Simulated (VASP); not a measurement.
An input for the unnamed code (written as the equivalent of a VASP run, and not itself run):

Unnamed-code input:
```yaml
crystal:
  lattice:
    - [0.0000000, 3.2879900, 3.2879900]
    - [3.2879900, 0.0000000, 3.2879900]
    - [3.2879900, 3.2879900, 0.0000000]
  atoms:
    - { symbol: In, position: [0.7500000, 0.7500000, 0.7500000] }
    - { symbol: In, position: [0.2500000, 0.2500000, 0.2500000] }
    - { symbol: Au, position: [0.0000000, 0.0000000, 0.0000000] }
kpoints:
  mp_grid: { grid: [7, 7, 7] }
hamiltonian:
  xc: pbe
  pseudopotentials: { kind: paw }
scf:
  occupations: { method: methfessel_paxton, width: 0.1 }
  max_iter: 100
output: { forces: true, stress: true, eigenvalues: true }
```

Q: Translate this input to VASP (INCAR, KPOINTS, POSCAR, choice of POTCAR).

A: One answer among several that fit: 
### POSCAR
```
In2Au
1.0
  0.0000000000   3.2879900000   3.2879900000
  3.2879900000   0.0000000000   3.2879900000
  3.2879900000   3.2879900000   0.0000000000
In Au
2 1
Cartesian
  4.9319850000   4.9319850000   4.9319850000
  1.6439950000   1.6439950000   1.6439950000
  0.0000000000   0.0000000000   0.0000000000
```

### INCAR
```
# general
SYSTEM  = In2Au
PREC    = Accurate
ENCUT   = 400
LREAL   = .False.
LASPH   = .True.

# electronic loop
EDIFF   = 1E-3
NELM    = 100
ALGO    = Normal
LMAXMIX = 6

# smearing
ISMEAR  = 1
SIGMA   = 0.1

# functional
GGA     = PE

# ions
ISIF    = 2

# output
LWAVE   = .False.
LCHARG  = .False.
```

### KPOINTS
```
Automatic
0
G
 7 7 7
```

POTCAR, in this order: In_d Au (PBE.64 set). Program: vasp_std.

The two are equivalent in intent, not identical: each code has its own PAW files, so the cut-off isn't converted (ENCUT is set for VASP's; basis.ecutwfc is left out, and the unnamed code then takes the one that its files recommend); the unnamed code stops its SCF on the density residual and VASP on the energy change (EDIFF).

The structure comes from a computed database's In2Au entry (Fm-3m); how it stands against other phases isn't given here. The cell was not relaxed at this level. The run is one of a series of settings (EDIFF = 1E-3 against the base run), some of them coarse on purpose.
